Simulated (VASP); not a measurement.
OSZICAR of a VASP run on WSe2 (atoms displaced from the space group 194 structure):

**OSZICAR**
```
       N       E                     dE             d eps       ncg     rms          rms(c)
DAV:   1     0.394902671520E+03    0.39490E+03   -0.21637E+04   910   0.111E+03
DAV:   2    -0.241766731445E+02   -0.41908E+03   -0.41039E+03   979   0.347E+02
DAV:   3    -0.478750667490E+02   -0.23698E+02   -0.23205E+02  1000   0.783E+01
DAV:   4    -0.483967424727E+02   -0.52168E+00   -0.52022E+00   992   0.118E+01
DAV:   5    -0.484071432177E+02   -0.10401E-01   -0.10396E-01  1002   0.160E+00    0.311E+01
DAV:   6    -0.468318640999E+02    0.15753E+01   -0.10043E+01   928   0.176E+01    0.113E+01
DAV:   7    -0.465952858985E+02    0.23658E+00   -0.44127E+00   961   0.851E+00    0.566E+00
DAV:   8    -0.464258246232E+02    0.16946E+00   -0.75305E-01  1030   0.472E+00    0.113E+00
DAV:   9    -0.464262962158E+02   -0.47159E-03   -0.49082E-02   985   0.114E+00    0.704E-01
DAV:  10    -0.464249967712E+02    0.12994E-02   -0.94611E-03  1004   0.647E-01    0.984E-02
DAV:  11    -0.464250275091E+02   -0.30738E-04   -0.77177E-04  1062   0.155E-01    0.463E-02
DAV:  12    -0.464250315677E+02   -0.40586E-05   -0.11917E-04  1048   0.647E-02    0.565E-02
DAV:  13    -0.464250386661E+02   -0.70985E-05   -0.18807E-05   969   0.243E-02    0.165E-02
DAV:  14    -0.464250414439E+02   -0.27778E-05   -0.32684E-06   863   0.966E-03    0.479E-03
DAV:  15    -0.464250416562E+02   -0.21230E-06   -0.86636E-07   578   0.548E-03
   1 F= -.46425042E+02 E0= -.46425042E+02  d E =-.212184E-12
```

### Question
Which electronic solver shows in the log?

### Answer
It is blocked Davidson (ALGO = Normal, or the opening steps of other solvers). The INCAR had ALGO = Normal.

### Question
Can the final energy be trusted as converged?

### Answer
Self-consistency was reached. It stopped with EDIFF = 1E-6, NELM = 100 (PBEsol GGA, plane waves, VASP's PBE PAW potentials (set 64)).

The structure is a typed WSe2 crystal. The cell was not relaxed at this level, atoms are displaced from their ideal sites. The k-mesh is coarse (spacing up to 0.48 per Å, 2π included), so the numbers may not be converged in it.
